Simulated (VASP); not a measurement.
Data:

```
Ba
1.0
   -1.83909     1.83909     1.83909
    1.83909    -1.83909     1.83909
    1.83909     1.83909    -1.83909
Ba
1
Direct
  0.00000   0.00000   0.00000
```

Level of theory: PBEsol GGA, VASP's PBE PAW potentials (set 64) (plane waves; VASP). Settings: 500 eV cut-off, 14×14×14 Γ-centred mesh, first-order Methfessel-Paxton smearing of 0.10 eV, potentials Ba_sv.

Energy and stress use the plane-wave basis of the starting cell.

### Question
The ions, cell shape and volume at an external pressure of 45.0 GPa are relaxed. Which structure does the run end with?

### Answer

```
Ba
1.0
   -1.77618     1.77618     1.77618
    1.77618    -1.77618     1.77618
    1.77618     1.77618    -1.77618
Ba
1
Direct
  0.00000   0.00000   0.00000
```
Space group Im-3m (229), at a tolerance of 0.03 Å.

### Question
How do energy and volume change from the first to the last step?

### Answer
The energy (σ→0) changes by +567.9 meV/atom and the volume by -9.9 %, in 5 ionic steps.

```tsv
step	E(σ→0) (eV)	max force (eV/Å)	pressure (GPa)	volume (Å³)
1	-0.5138	0.000	30.00	24.88
2	2.5181	0.000	130.02	17.40
3	-0.0148	0.000	43.25	22.66
4	0.0261	0.000	44.28	22.52
5	0.0542	0.000	44.99	22.41
```

The crystal is elemental Ba in the bcc structure, its phase at ambient pressure. Real barium leaves bcc for other structures well below 45 GPa, so the cell here is a hypothetical one at this pressure. This run relaxes it under an external pressure of 45 GPa. Symmetry was kept, so distortions that lower it aren't found.
